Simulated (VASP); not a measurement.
# Ti3In (Fm-3m) in VASP: a series of runs

The runs below take Ti3In through relaxation of cell and atoms, with PBEsol.

All numbers are computed with VASP 6.6.1; they aren't measurements. Logs are shortened: lines on timing, memory, paths and dates and some standing lists are left out, and cuts for length are marked.

## 1. The cell of the first run

Symmetry: Fm-3m, No. 225, cubic system. The conventional cell has a = 6.528 Å, b = 6.528 Å, c = 6.528 Å, α = 90.00°, β = 90.00°, γ = 90.00°. In (site symmetry m-3m) has 14 Ti at 2.83 to 3.26 Å within 3.7 Å. Ti (site symmetry m-3m) has 8 Ti at 2.83 Å and 6 In at 3.26 Å within 3.7 Å. Within 3.7 Å of Ti (site symmetry -43m) lie 4 In at 2.83 Å and 10 Ti at 2.83 to 3.26 Å.

## 2. Relaxation of cell and atoms, PBEsol

INCAR reads:

```
SYSTEM = Ti3In
  PREC = Accurate
  ENCUT = 600
  EDIFF = 1E-7
  ISMEAR = 1
  SIGMA = 0.1
  LREAL = .False.
  LASPH = .True.
  NELM = 80
  ALGO = Normal
  ISIF = 3
  LWAVE = .False.
  LCHARG = .False.
  GGA = PS
  IBRION = 2
  NSW = 80
  EDIFFG = -0.01
```

KPOINTS reads:

```
Automatic mesh
0
Gamma
  6 6 6
  0 0 0
```

POSCAR reads:

```
Ti3In
1.0
    0.0000000000      3.2642153780      3.2642153780
    3.2642153780      0.0000000000      3.2642153780
    3.2642153780      3.2642153780      0.0000000000
In Ti
1 3
Direct
    0.0000000000      0.0000000000      0.0000000000
    0.5000000000      0.5000000000      0.5000000000
    0.2500000000      0.2500000000      0.2500000000
    0.7500000000      0.7500000000      0.7500000000
```

Potentials or basis: VASP PAW PBE potentials, release 64 (In_d, Ti_sv).

Run with:

```console
> cat potpaw_PBE.64/In_d/POTCAR potpaw_PBE.64/Ti_sv/POTCAR > POTCAR
> mpirun -np 1 vasp_std > vasp.out
```

OUTCAR:

```text
SYSTEM = Ti3In
   PREC = Accurate
   ENCUT = 600
   EDIFF = 1E-7
   ISMEAR = 1
   LREAL = .False.
   LASPH = .True.
   NELM = 80
   ISIF = 3
   GGA = PS
   IBRION = 2
   NSW = 80
   EDIFFG = -0.01

 ion  position               nearest neighbor table
   1  0.000  0.000  0.000-   3 2.83   4 2.83   4 2.83   4 2.83   4 2.83   3 2.83   3 2.83   3 2.83
                             2 3.26   2 3.26   2 3.26   2 3.26   2 3.26   2 3.26
   2  0.500  0.500  0.500-   3 2.83   4 2.83   3 2.83   3 2.83   3 2.83   4 2.83   4 2.83   4 2.83
                             1 3.26   1 3.26   1 3.26   1 3.26   1 3.26   1 3.26
   3  0.250  0.250  0.250-   1 2.83   2 2.83   1 2.83   1 2.83   1 2.83   2 2.83   2 2.83   2 2.83

   4  0.750  0.750  0.750-   1 2.83   2 2.83   2 2.83   2 2.83   2 2.83   1 2.83   1 2.83   1 2.83

  LATTYP: Found a face centered cubic cell.
 ALAT       =     6.5284307560

  Lattice vectors:

 A1 = (   0.0000000000,   3.2642153780,   3.2642153780)
 A2 = (   3.2642153780,   0.0000000000,   3.2642153780)
 A3 = (   3.2642153780,   3.2642153780,   0.0000000000)

Analysis of symmetry for initial positions (statically):
=====================================================================
 Subroutine PRICEL returns:
 Original cell was already a primitive cell.

 Routine SETGRP: Setting up the symmetry group for a
 face centered cubic supercell.

 Subroutine GETGRP returns: Found 48 space group operations
 (whereof 48 operations were pure point group operations)
 out of a pool of 48 trial point group operations.

The static configuration has the point symmetry O_h .

Analysis of symmetry for dynamics (positions and initial velocities):
=====================================================================
 Subroutine PRICEL returns:
 Original cell was already a primitive cell.

 Routine SETGRP: Setting up the symmetry group for a
 face centered cubic supercell.

 Subroutine GETGRP returns: Found 48 space group operations
 (whereof 48 operations were pure point group operations)
 out of a pool of 48 trial point group operations.

The dynamic configuration has the point symmetry O_h .

 Subroutine INISYM returns: Found 48 space group operations
 (whereof 48 operations are pure point group operations),
 and found     1 'primitive' translations

----------------------------------------------------------------------------------------

                                     Primitive cell

  volume of cell :      69.5611

  direct lattice vectors                    reciprocal lattice vectors
     0.000000000  3.264215378  3.264215378    -0.153176167  0.153176167  0.153176167
     3.264215378  0.000000000  3.264215378     0.153176167 -0.153176167  0.153176167
     3.264215378  3.264215378  0.000000000     0.153176167  0.153176167 -0.153176167

  length of vectors
     4.616297658  4.616297658  4.616297658     0.265308904  0.265308904  0.265308904

  position of ions in fractional coordinates (direct lattice)
     0.000000000  0.000000000  0.000000000
     0.500000000  0.500000000  0.500000000
     0.250000000  0.250000000  0.250000000
     0.750000000  0.750000000  0.750000000

  ion indices of the primitive-cell ions
   primitive index   ion index
                 1           1
                 2           2
                 3           3
                 4           4

----------------------------------------------------------------------------------------

 KPOINTS: Automatic mesh

Automatic generation of k-mesh.
 Grid dimensions read from file:
 generate k-points for:    6    6    6

 Generating k-lattice:

  Cartesian coordinates                     Fractional coordinates (reciprocal lattice)
    -0.025529361  0.025529361  0.025529361     0.166666667  0.000000000  0.000000000
     0.025529361 -0.025529361  0.025529361     0.000000000  0.166666667  0.000000000
     0.025529361  0.025529361 -0.025529361     0.000000000  0.000000000  0.166666667

  Length of vectors
     0.044218151  0.044218151  0.044218151

  Shift w.r.t. Gamma in fractional coordinates (k-lattice)
     0.000000000  0.000000000  0.000000000

 Subroutine IBZKPT returns following result:
 ===========================================

 Found     16 irreducible k-points:

 Following reciprocal coordinates:
            Coordinates               Weight
  0.000000  0.000000  0.000000      1.000000
  0.166667  0.000000  0.000000      8.000000
  0.333333  0.000000  0.000000      8.000000
  0.500000  0.000000  0.000000      4.000000
  0.166667  0.166667  0.000000      6.000000
  0.333333  0.166667  0.000000     24.000000
[... 8 lines left out ...]
 -0.333333  0.333333  0.166667     24.000000
 -0.333333  0.500000  0.166667     12.000000
   k-points           NKPTS =     16   k-points in BZ     NKDIM =     16   number of bands    NBANDS=     29
   number of dos      NEDOS =    301   number of ions     NIONS =      4
   total plane-waves  NPLWV =  64000
   dimension x,y,z NGX =    40 NGY =   40 NGZ =   40
   dimension x,y,z NGXF=    80 NGYF=   80 NGZF=   80
   ions per type =               1   3
   NGX,Y,Z   is equivalent  to a cutoff of  14.41, 14.41, 14.41 a.u.
   NGXF,Y,Z  is equivalent  to a cutoff of  28.81, 28.81, 28.81 a.u.
 SYSTEM =  Ti3In
   PREC   = accura    normal or accurate (medium, high low for compatibility)
   ISTART =      0    job   : 0-new  1-cont  2-samecut
   ICHARG =      2    charge: 1-file 2-atom 10-const
   ISPIN  =      1    spin polarized calculation?
   LNONCOLLINEAR =      F non collinear calculations
   LSORBIT =      F    spin-orbit coupling
   LASPH  =      T    aspherical Exc in radial PAW
   ENCUT  =  600.0 eV  44.10 Ry    6.64 a.u.   9.22  9.22  9.22*2*pi/ulx,y,z
   NELM   =     80;   NELMIN=  2; NELMDL= -5     # of ELM steps
   EDIFF  = 0.1E-06   stopping-criterion for ELM
   LREAL  =      F    real-space projection
   EDIFFG = -.1E-01   stopping-criterion for IOM
   NSW    =     80    number of steps for IOM
   IBRION =      2    ionic relax: 0-MD 1-quasi-New 2-CG
   NFREE  =      1    steps in history (QN), initial steepest desc. (CG)
   ISIF   =      3    stress and relaxation
   ISYM   =      2    0-nonsym 1-usesym 2-fastsym
   POTIM  = 0.5000    time-step for ionic-motion
   TEBEG  =    0.0;   TEEND  =   0.0 temperature during run
   PSTRESS=    0.0 pullay stress
   NELECT =      49.0000    total number of electrons
   NUPDOWN=      -1.0000    fix difference up-down
   EMIN   =  10.00;   EMAX   =-10.00  energy-range for DOS
   EFERMI =   0.00;   METHOD = LEGACY
   ISMEAR =     1;   SIGMA  =   0.10  broadening in eV -4-tet -1-fermi 0-gaus
   EFERMI_NEDOS =   21; number of points for ismear=-14 and -15
   IALGO  =     38    algorithm
   IMIX   =      4    mixing-type and parameters
     AMIX     =   0.40;   BMIX     =  1.00
     AMIX_MAG =   1.60;   BMIX_MAG =  1.00
  volume/ion in A,a.u.               =      17.39       117.36
  Fermi-wavevector in a.u.,A,eV,Ry     =   1.456637  2.752645 28.868730  2.121792
  Thomas-Fermi vector in A             =   2.573532
   LORBIT       =      0    0 simple, 1 ext, 2 COOP (PROOUT), +10 PAW based schemes
   GGA     = PS    functional components
   LHFCALC =     F    Hartree Fock is set to
   AEXX    =    0.0000 exact exchange contribution
   IVDW    =     0    specifies the selected vdW correction
   LEPSILON=     F    determine dielectric tensor
   LRPA    =     F    only Hartree local field effects (RPA)
 conjugate gradient relaxation of ions
 non-spin polarized calculation
 Methfessel and Paxton  Order N= 1 SIGMA  =   0.10
  energy-cutoff  :      600.00
  volume of cell :       69.56
 maximum number of plane-waves:      2346
 NGX is ok and might be reduce to    40
   NGX = 19   NGY = 19   NGZ = 19

 number of electron      49.0000003 magnetization

 Free energy of the ion-electron system (eV)
  ---------------------------------------------------
  ext. energy  EPLUGINS =         0.00000000
  ---------------------------------------------------
  free energy    TOTEN  =       -28.21104658 eV

  energy without entropy =      -28.20402010  energy(sigma->0) =      -28.20870442

 E-fermi :   9.0817     XC(G=0): -11.8465

 val. band max:        9.0719976102   @ k =  -0.3333   0.5000   0.1667
 cond. band min:       9.0931558000   @ k =   0.5000   0.3333   0.0000
 fundamental gap:      0.0211581898
 Fermi energy:         9.0817177754

 k-point     1 :       0.0000    0.0000    0.0000
  band No.  band energies     occupation
      1     -47.3645      2.00000
      2     -47.3139      2.00000
      3     -47.0073      2.00000
      4     -23.7613      2.00000
      5     -23.7613      2.00000
      6     -23.7613      2.00000
[... 21 lines left out ...]
     28      11.4772      0.00000
     29      11.4772      0.00000

 k-point     2 :       0.1667    0.0000    0.0000
  band No.  band energies     occupation
      1     -47.3590      2.00000
      2     -47.3160      2.00000
      3     -47.0107      2.00000
      4     -23.8000      2.00000
      5     -23.7820      2.00000
      6     -23.7820      2.00000
[... 21 lines left out ...]
     28      11.1146      0.00000
     29      11.1146      0.00000

 k-point     3 :       0.3333    0.0000    0.0000
  band No.  band energies     occupation
      1     -47.3460      2.00000
      2     -47.3219      2.00000
      3     -47.0179      2.00000
      4     -23.8049      2.00000
      5     -23.8049      2.00000
      6     -23.8032      2.00000
[... 21 lines left out ...]
     28      10.5102     -0.00000
     29      10.5102     -0.00000

 k-point     4 :       0.5000    0.0000    0.0000
  band No.  band energies     occupation
      1     -47.3347      2.00000
      2     -47.3296      2.00000
      3     -47.0217      2.00000
      4     -23.8138      2.00000
      5     -23.8138      2.00000
      6     -23.7844      2.00000
[... 21 lines left out ...]
     28      10.2005     -0.00000
     29      10.2005     -0.00000

 k-point     5 :       0.1667    0.1667    0.0000
  band No.  band energies     occupation
      1     -47.3573      2.00000
      2     -47.3165      2.00000
      3     -47.0119      2.00000
      4     -23.8166      2.00000
      5     -23.8166      2.00000
      6     -23.7521      2.00000
[... 21 lines left out ...]
     28      10.8777     -0.00000
     29      11.0847      0.00000
[... 254 lines left out ...]
     28      10.0586     -0.00000
     29      10.3699     -0.00000

 k-point    14 :       0.5000    0.3333    0.1667
  band No.  band energies     occupation
      1     -47.3386      2.00000
      2     -47.3243      2.00000
      3     -47.0231      2.00000
      4     -23.8706      2.00000
      5     -23.8286      2.00000
      6     -23.7892      2.00000
[... 21 lines left out ...]
     28      10.1296     -0.00000
     29      10.7174     -0.00000

 k-point    15 :      -0.3333    0.3333    0.1667
  band No.  band energies     occupation
      1     -47.3308      2.00000
      2     -47.3295      2.00000
      3     -47.0258      2.00000
      4     -23.8828      2.00000
      5     -23.8075      2.00000
      6     -23.7912      2.00000
[... 21 lines left out ...]
     28       9.8576     -0.00000
     29      10.5855     -0.00000

 k-point    16 :      -0.3333    0.5000    0.1667
  band No.  band energies     occupation
      1     -47.3321      2.00000
      2     -47.3268      2.00000
      3     -47.0271      2.00000
      4     -23.8990      2.00000
      5     -23.8430      2.00000
      6     -23.7815      2.00000
[... 21 lines left out ...]
     28       9.9304     -0.00000
     29      10.8995     -0.00000

------------------------ aborting loop because EDIFF is reached ----------------------------------------

  FORCE on cell =-STRESS in cart. coord.  units (eV):
  Direction    XX          YY          ZZ          XY          YZ          ZX
  --------------------------------------------------------------------------------------
  -------------------------------------------------------------------------------------
  Total       -0.0299430     -0.0299430     -0.0299430      0.0000000     -0.0000000     -0.0000000
  in kB       -0.6896673     -0.6896673     -0.6896673      0.0000000     -0.0000000     -0.0000000
  external PRESSURE =      -0.6896673 kB  Pullay stress =       0.0000000 kB

 VOLUME and BASIS-vectors are now :
 -----------------------------------------------------------------------------
  energy-cutoff  :      600.00
  volume of cell :       69.56
      direct lattice vectors                 reciprocal lattice vectors
     0.000000000  3.264215378  3.264215378    -0.153176167  0.153176167  0.153176167
     3.264215378  0.000000000  3.264215378     0.153176167 -0.153176167  0.153176167
     3.264215378  3.264215378  0.000000000     0.153176167  0.153176167 -0.153176167

 POSITION                                       TOTAL-FORCE (eV/Angst)
 -----------------------------------------------------------------------------------
      0.00000      0.00000      0.00000         0.000000      0.000000     -0.000000
      3.26422      3.26422      3.26422         0.000000      0.000000     -0.000000
      1.63211      1.63211      1.63211         0.000000      0.000000      0.000000
      4.89632      4.89632      4.89632        -0.000000     -0.000000     -0.000000
 -----------------------------------------------------------------------------------
    total drift:                               -0.000000      0.000000      0.000000

  FREE ENERGIE OF THE ION-ELECTRON SYSTEM (eV)
  ---------------------------------------------------
  free  energy   TOTEN  =       -28.2110465837 eV

  energy  without entropy=      -28.2040200972  energy(sigma->0) =      -28.20870442

 reached required accuracy - stopping structural energy minimisation
```

It took 26 s on 1 thread of Intel Xeon 6975P-C (Granite Rapids), shared host; peak memory 0.24 GiB.

Results:

- Free energy: -28.2110 eV
- Pressure after relaxing: -0.1 GPa
- Band gap on the k mesh: zero (an odd number of electrons rules out a gap without spin polarisation)

Final structure:
```cif
data_structure
_symmetry_space_group_name_H-M 'P 1'
_symmetry_Int_Tables_number 1
_cell_length_a 4.6163
_cell_length_b 4.6163
_cell_length_c 4.6163
_cell_angle_alpha 60.000
_cell_angle_beta 60.000
_cell_angle_gamma 60.000
_cell_volume 69.56
loop_
_atom_site_label
_atom_site_type_symbol
_atom_site_fract_x
_atom_site_fract_y
_atom_site_fract_z
_atom_site_occupancy
In1 In 0.00000 0.00000 0.00000 1
Ti1 Ti 0.50000 0.50000 0.50000 1
Ti2 Ti 0.25000 0.25000 0.25000 1
Ti3 Ti 0.75000 0.75000 0.75000 1
```

Caveat: the relaxation stopped at its first step, so nothing moved; the PAW data sets were made with another functional, which shifts forces and pressure a little; spin-orbit coupling is left out, which moves the levels of the heavy elements.

## 3. Relaxation of cell and atoms, PBEsol

This run uses another cell than the first one, of 20.98 Å³/atom.

INCAR reads:

```
PREC = Accurate ; ENCUT = 500
EDIFF = 1E-7 ; ISMEAR = 1
SIGMA = 0.1 ; LREAL = False
LASPH = True ; NELM = 120
ALGO = Normal ; ISIF = 3
LWAVE = False ; LCHARG = False
GGA = PS ; IBRION = 2
NSW = 80 ; EDIFFG = -0.01
GGA_COMPAT = False ; NELMIN = 4
```

KPOINTS reads:

```
regular mesh
0
Gamma
  6 6 6
```

POSCAR reads:

```
Ti3In
1.0
    0.0000000000      3.4750000000      3.4750000000
    3.4750000000      0.0000000000      3.4750000000
    3.4750000000      3.4750000000      0.0000000000
In Ti
1 3
Direct
    0.0000000000      0.0000000000      0.0000000000
    0.5000000000      0.5000000000      0.5000000000
    0.2500000000      0.2500000000      0.2500000000
    0.7500000000      0.7500000000      0.7500000000
```

Potentials or basis: VASP PAW PBE potentials, release 64 (In_d, Ti_sv).

Run with:

```console
> cat potpaw_PBE.64/In_d/POTCAR potpaw_PBE.64/Ti_sv/POTCAR > POTCAR
> mpirun -np 1 vasp_std > vasp.out
```

Run time: 3 min. Hardware: 1 thread of Intel Xeon Platinum 8488C (Sapphire Rapids), shared host; peak memory 0.23 GiB.

The run converged. Its results:

```yaml
Free_energy: -28.2168 eV
Relaxed_volume: 17.38 Å³/atom
Relaxed_cell: a = 4.615 Å, b = 4.615 Å, c = 4.615 Å, α = 60.00°, β = 60.00°, γ = 60.00°
Space_group_after_relaxing_to_0.1_Å: Fm-3m (No. 225)
Energy_gained_by_relaxing: 196.5 meV/atom
Ionic_steps: 6
Pressure_after_relaxing: 0.0 GPa
Band_gap_on_the_k_mesh: zero (an odd number of electrons rules out a gap without spin polarisation)
```

The path:
```tsv
step	energy change (eV)	largest force (eV/Å)	pressure (GPa)	volume (Å³)
1	0.0000	0.0000	-14.90	83.93
2	-0.4701	0.0000	15.53	62.39
3	-0.7859	0.0000	-0.17	69.62
4	-0.7859	0.0000	0.27	69.35
5	-0.7859	0.0000	-0.19	69.63
6	-0.7860	0.0000	0.00	69.51
```

Final structure:
```xyz
4
Lattice="0.0000 3.2635 3.2635 3.2635 0.0000 3.2635 3.2635 3.2635 0.0000" Properties=species:S:1:pos:R:3 pbc="T T T"
In    0.0000    0.0000    0.0000
Ti    3.2635    3.2635    3.2635
Ti    1.6317    1.6317    1.6317
Ti    4.8952    4.8952    4.8952
```

Levels at points of the mesh, in eV from the Fermi level:
| k point | band 21 | band 22 | band 23 | band 24 | band 25 | band 26 | band 27 | band 28 |
| --- | --- | --- | --- | --- | --- | --- | --- | --- |
| (0.00, 0.00, 0.00) | -1.80 | -1.37 | -1.37 | 0.04 | 0.04 | 0.04 | 2.40 | 2.40 |
| (0.50, 0.00, 0.00) | -1.97 | -0.50 | -0.39 | -0.39 | 0.07 | 0.07 | 0.97 | 1.12 |
| (0.50, 0.50, 0.00) | -1.68 | -0.79 | -0.79 | -0.27 | -0.07 | -0.07 | 0.98 | 0.98 |

Caveat: the volume moved by over 15 % at a fixed basis, so the end points are rough; the PAW data sets were made with another functional, which shifts forces and pressure a little; spin-orbit coupling is left out, which moves the levels of the heavy elements.
